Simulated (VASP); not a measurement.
A convergence study with VASP on SiC (wurtzite): one setting is varied, all else stays as given below, so the limit is that of these other settings.

```
CSi
1.0
    1.54000    -2.66736     0.00000
    1.54000     2.66736     0.00000
    0.00000     0.00000     5.05000
Si C
2 2
Direct
  0.66667   0.33333   0.50000
  0.33333   0.66667   0.00000
  0.66667   0.33333   0.87500
  0.33333   0.66667   0.37500
```

Computed with LDA (Ceperley-Alder, Perdew-Zunger), VASP's LDA PAW potentials (set 64) (plane waves; VASP). The tightest run used: 700 eV cut-off, 17×17×9 Γ-centred mesh, Gaussian smearing of 0.050 eV, potentials Si C.

| setting | E (eV/atom) | pressure (GPa) | irreducible k-points |
|---|---|---|---|
| 1×1×1 mesh | -3.2652 | 17.44 | 1 |
| 2×2×1 mesh | -7.9115 | -4.62 | 2 |
| 3×3×2 mesh | -8.1910 | -3.93 | 6 |
| 4×4×2 mesh | -8.2869 | -4.44 | 8 |
| 5×5×3 mesh | -8.3080 | -4.67 | 10 |

Task: These are the cheaper rows. Estimate the results at 17×17×9 mesh, and how far the last row shown lies from them.

Result: 
```json
[
 {"quantity": "E (eV/atom)", "tightest run": "-8.3189", "last row shown is off by": "0.0109"},
 {"quantity": "pressure (GPa)", "tightest run": "-4.70", "last row shown is off by": "0.03"}
]
```

The compound is SiC in the wurtzite structure, the rare 2H polytype. The cell was not relaxed at this level.
